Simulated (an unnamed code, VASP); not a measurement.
## PbO2 in two plane-wave programs

Aim: how closely do two programs agree when they are given the same cell, functional and k mesh? The cell is taken from a series of runs on this material, whose earlier steps may have relaxed, scaled, displaced or heated it; both programs get it as it stands.

Program: the unnamed code. Level of theory: plane waves, with VASP 6.6.1 beside it; PBE. Results are calculated unless marked as measured.

### 1. Starting point

The cell holds 3 atoms: 1 Pb and 2 O. Cell: a = 3.273 Å, b = 3.273 Å, c = 28.700 Å, α = 90.0°, β = 90.0°, γ = 120.0°. Vacuum lies along c.

### 2. The unnamed code: zone-centre phonons, PBE

The unnamed code runs on its default PAW (the set named soft_2) files.

Second derivatives magnify differences that forces hide, and they need a tight electronic threshold.

File input.yaml:

```yaml
crystal:
  lattice:
    - [3.2725003306, 0.0, 0.0]
    - [-1.6362501653, 2.8340684201, 0.0]
    - [0.0, 0.0, 28.7]
  atoms:
    - { symbol: Pb, position: [0.3333333333, 0.6666666667, 0.3484320557] }
    - { symbol: O, position: [0.6666666667, 0.3333333333, 0.3933859536] }
    - { symbol: O, position: [0.6666666667, 0.3333333333, 0.3034781579] }
  periodic: [true, true, false]
kpoints:
  mp_grid: { grid: [18, 18, 1] }
hamiltonian:
  xc: pbe
scf:
  occupations: { method: methfessel_paxton, width: 0.15 }
output:
  eigenvalues: true
phonons:
  method: dfpt
```

Launch:

```sh
$ dft run input.yaml --threads 8 --pin off --max-ram 14336MiB --backend cpu --events-out ev --progress --plain --runs-dir out
```

Numbers of over 12 decimals in the logs are rounded to 6 here.

The log of the run:

```text
Warning: crystal.symmetry: narrowed to the stabiliser of the run's FFT grids — unitary ops 12 → 6. A phonons.method: dfpt run fills in the rows of the dynamical matrix that it does not solve by its symmetry operations, which is exact only for operations that map its FFT grids onto themselves: filled in by any other, the frequencies could depend on the order in which like atoms are typed, or, by more than the grids' own error, on where the crystal sits among the grids' points. Excluded: 6 operations. The run can therefore solve more perturbations, solve them on more k-points, or both, and cost more. [rest of the remark cut]
Engine: dft, aarch64-unknown-linux-gnu
Pseudopotentials: kind: paw
Pseudopotential: Pb, paw, valence charge 14, recommended cutoff 420 eV (normal), Pb.paw
Pseudopotential: O, paw, valence charge 6, recommended cutoff 420 eV (normal), O.paw
Functional definition: PBE
  parameter kappa = 0.804
  parameter beta = 0.066725
  exchange = pbe_x(kappa = kappa, mu = beta*pi^2/3)
  correlation = pbe_c(beta = beta)
Crystal: 3 atoms, lattice volume = 266.178 Å³
Basis set: ecut = 420 eV, 5303 PW (Γ), exchange–correlation on 48×48×384 points (8 copies of the dense FFT grid, shifted against one another)
Bands: 17, of which v1, the nominal top of the filled ones, is band 13 counted from 1 (12 counted from 0)
Symmetry: 12 space group operations
k-points: 91 of 324 (irreducible under 2 space group operations, time reversal used)
Non-local potential: Pb, projectors of the file, l = 0: 2, l = 1: 2, l = 2: 2, l = 3: 2
Non-local potential: O, projectors of the file, l = 0: 2, l = 1: 2, l = 2: 1
PAW form: soft (Blöchl's): semilocal exchange-correlation on the pseudo side does not see the compensation charge
PAW one-centre angular grid: Pb, 590 points (default); XC on 64 Gauss nodes
PAW one-centre angular grid: O, 110 points (default); XC on 64 Gauss nodes
Initial density: superposition of atomic densities (neutral atoms: chi_scale 0, normalization atom), corrected by the library's trained network
Initial wavefunctions: pseudopotential atomic-orbital guess
Functional: x = pbe(κ = 0.804, μ = 0.219515), c = pbe(β = 0.066725)
SCF iter   1: F=—  HF=-13037.342306 eV  |F-HF|=—  |Δ(HF+E_count)|=         —  Δρ=2.85e-3  dr2=1.43e-2  ethr=1.77e-3  ⟨swp⟩=11.8  Hψ=14716  notcnv=0
preconditioner: auto → LDOS  [metal: Δε(μ)=0.081 eV  Ē_g=15.860 eV  σ=0.150 eV  W_gap=0.40  n_scr=16 (ndim 8)  ℏωp=11.6 eV  f_vac=0.809  D(μ)=1.38/eV (n_scr^D=8)  β→1.0]
SCF iter   2: F=—  HF=-13037.337740 eV  |F-HF|=—  |Δ(HF+E_count)|=   4.57e-3  S|Δr|=    0.00e0  Δρ=8.67e-4  dr2=1.39e-3  ethr=5.51e-5  ⟨swp⟩=3.8  Hψ=4933  notcnv=0
SCF iter   3: F=—  HF=-13037.337575 eV  |F-HF|=—  |Δ(HF+E_count)|=   1.64e-4  S|Δr|=    0.00e0  Δρ=2.15e-4  dr2=1.77e-4  ethr=5.36e-6  ⟨swp⟩=3.2  Hψ=3705  notcnv=0
SCF iter   4: F=—  HF=-13037.337564 eV  |F-HF|=—  |Δ(HF+E_count)|=   1.11e-5  S|Δr|=    0.00e0  Δρ=1.16e-4  dr2=2.94e-5  ethr=6.80e-7  ⟨swp⟩=3.4  Hψ=3579  notcnv=0
SCF iter   5: F=—  HF=-13037.337559 eV  |F-HF|=—  |Δ(HF+E_count)|=   5.34e-6  S|Δr|=    0.00e0  Δρ=2.23e-5  dr2=1.34e-6  ethr=1.13e-7  ⟨swp⟩=3.1  Hψ=2769  notcnv=0
SCF iter   6: F=—  HF=-13037.337563 eV  |F-HF|=—  |Δ(HF+E_count)|=   4.15e-6  S|Δr|=    0.00e0  Δρ=7.15e-6  dr2=1.02e-7  ethr=5.15e-9  ⟨swp⟩=3.3  Hψ=3478  notcnv=0
SCF iter   7: F=—  HF=-13037.337564 eV  |F-HF|=—  |Δ(HF+E_count)|=   6.50e-7  S|Δr|=    0.00e0  Δρ=1.50e-6  dr2=4.25e-9  ethr=3.92e-10  ⟨swp⟩=3.7  Hψ=3792  notcnv=0
SCF iter   8: F=—  HF=-13037.337564 eV  |F-HF|=—  |Δ(HF+E_count)|=   2.23e-7  S|Δr|=    0.00e0  Δρ=2.61e-7  dr2=1.11e-10  ethr=1.63e-11  ⟨swp⟩=3.7  Hψ=3803  notcnv=0
SCF iter   9: F=-13037.337564 eV  HF=-13037.337564 eV  |F-HF|=1.40e-10  |Δ(HF+E_count)|=   2.62e-9  S|Δr|=    0.00e0  Δρ=4.09e-8  dr2=2.19e-12  ethr=1.00e-12  ⟨swp⟩=19.9  Hψ=15495  notcnv=0
SCF 1 converged in 9 iterations: F = -13037.337564 eV  dr2 = 2.19e-12
  greatest PAW one-centre occupation: 0.985 electrons in one spin orbital (limit 2), on the Pb atom at site 0 (counted from 0), in its partial waves of l = 2
DFPT response loops at Γ: preconditioner auto → none (partly filled bands, converged f_vac=0.807); β = 0.50; Broyden in place of MSR1
SCF converged after 9 iterations
Stability not checked: this state was not tested for a lower state beside it, because cold or Methfessel-Paxton smearing, or corrected tetrahedra, fill the levels in a way that the test cannot read (fill_not_monotonic; see scf.lower_state_search)
Free energy (F): -13037.337564 eV
Harris-Foulkes:  -13037.337564 eV  (|F-HF|=1.40e-10)
Internal energy: -13037.343596 eV  (E = F + TS)
E sigma→0 (E₀):  -13037.339072 eV
Entropy (-TS):   0.006032 eV (2.011 meV/atom)
Fermi energy:    -8.262394 eV
Step filling:    the computed levels leave a gap of 0.0472 eV = 0.3 smearing widths at the electron count; against every level under it full and every level over it empty, smearing changes F+E_penalty+E_count by +4.043 meV and its σ→0 estimate by +2.535 meV
--- Per-component energies (eV) ---
  E_band       = -469.700395
  E_kinetic    = 635.455113
  E_local      = -41325.197673  (includes V_loc(G=0)·N_el)
  E_nonlocal   = 450.384828
  E_hartree    = 20251.688561
  E_xc         = -363.317141
  E_vxc        = -314.767951  (∫ρ·V_xc dr)
  E_paw        = -10729.517707  (= ΣΔE_a)
  E_vpaw       = -418.956626  (= ΣTr[D̂ρ^β])
  E_aug_tail   = 0.004685  (compensation charges beyond the density's cutoff)
  E_ewald      = 18043.155738
  E_smearing   = 0.006032  (= −TS)
  E_closure    = 0.000000  (closes the sum)
  Σ components = -13037.337564   (vs F -13037.337564, Δ=0.00e0)
--- Band table (eV; the first three rows and the last of 91) ---
  k-point 0: bands = [... 9 lower, -9.3956, -9.0340, -9.0340, -8.9266, -8.2914, -3.1410, -0.3756, -0.1090]
  k-point 1: bands = [... 9 lower, -9.4324, -9.1418, -9.0333, -8.9015, -8.1224, -3.0038, -0.3282, -0.0526]
  k-point 2: bands = [... 9 lower, -9.5381, -9.4090, -9.0313, -8.8523, -7.7708, -2.6274, -0.2042, 0.1161]
  k-point 90: bands = [... 9 lower, -11.0159, -10.8693, -9.3740, -8.3926, -5.9492, -3.2936, 0.4675, 0.6972]
--- Phonons (Γ-DFPT): 6 representative perturbations + reference, on 91 of 324 k-points (Σ response iterations 34) ---
  ASR residual: 7.096e-5 → 0.000e0 eV/Å²; symmetrization residual: 2.191e-5 eV/Å²
  The last average, over the group as it would stand without the narrowing to the FFT grids, took up to 6.106e-6 eV/Å² of the zone centre's force constants
  ASR residual per site (eV/Å²): 5.57e-5 7.10e-5 5.85e-5
  Γ frequencies (cm⁻¹): -102.17 -102.17 0.00 0.00 0.00 268.33 268.33 411.74 528.57
  non-analytic LO–TO correction: not included (Born effective charges unavailable; polar crystals: no LO–TO splitting at Γ)
```

Wall time 42 s (8 threads of Arm Neoverse V2, shared host).

(Part 1 of 2 ends here.)

[Lines on the potential files, build, host, timing and source positions are cut from VASP's logs without a mark.]

[Logs are printed without paths, hosts, clocks, repeated set-up lines and the standing remarks that a program may print on its own settings, such as how far it seeks lower states.]

[Hosts, paths, dates, database ids (printed as entryN), source tags and the programs' standing remarks are cut or masked in the printed files.]

[VASP runs that did not converge can be left out without a line of their own.]
